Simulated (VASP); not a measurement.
```
CELL_PARAMETERS angstrom
      3.76766     0.00000     0.00000
      0.00000     3.76766     0.00000
      0.00000     0.00000     3.76766
ATOMIC_POSITIONS crystal
  Tl 0.00000 0.98009 0.00000
  Cl 0.50000 0.50000 0.50000
```

The numbers are results of PBEsol GGA, VASP's PBE PAW potentials (set 64) (plane waves; VASP 6.6.1), not measurements. Run with 480 eV cut-off, 6×6×6 Γ-centred mesh, Gaussian smearing of 0.050 eV, potentials Tl_d Cl.

**Question.** Predict the energy per atom (σ→0).

**Answer.** 
The energy per atom (σ→0) is -3.234 eV/atom.

Total energies compare only between runs with the same potentials, cut-off and functional.

The compound is TlCl in the CsCl type structure. This cell was strained or had an atom moved on purpose.
